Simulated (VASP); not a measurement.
VASP runs on Li (bcc) share one base input (PBE GGA, plane waves, VASP's PBE PAW potentials (set 64)) and change the settings named in each case.

File KPOINTS:
```
Automatic mesh
0
Gamma
12 12 12
0 0 0
```

### INCAR
```
SYSTEM=Li
PREC=Accurate; ENCUT=700; LREAL=.FALSE.
LASPH=.TRUE.
EDIFF=1E-7; NELM=100; ALGO=Normal
ISMEAR=1; SIGMA=0.1
GGA=PE
ISIF=2
LWAVE=.FALSE.; LCHARG=.FALSE.
```

POSCAR:
```
Li
1.0
 -1.7450000000   1.7450000000   1.7450000000
  1.7450000000  -1.7450000000   1.7450000000
  1.7450000000   1.7450000000  -1.7450000000
Li
1
direct
  0.0000000000   0.0000000000   0.0000000000
```

POTCAR, in this order: Li_sv (PBE.64 set). Program: vasp_std.

```tsv
change	electronic steps
base run	11
NBANDS = 3, NEDOS = 601	11
NBANDS = 4, NEDOS = 601	11
NBANDS = 6, NEDOS = 601	11
NBANDS = 10, NEDOS = 601	11
NBANDS = 18, NEDOS = 601	11
NBANDS = 34, NEDOS = 601	11
NBANDS = 66, NEDOS = 601	11
NBANDS = 130, NEDOS = 601	11
```

The compound is Li in the bcc structure. The cell was not relaxed at this level.
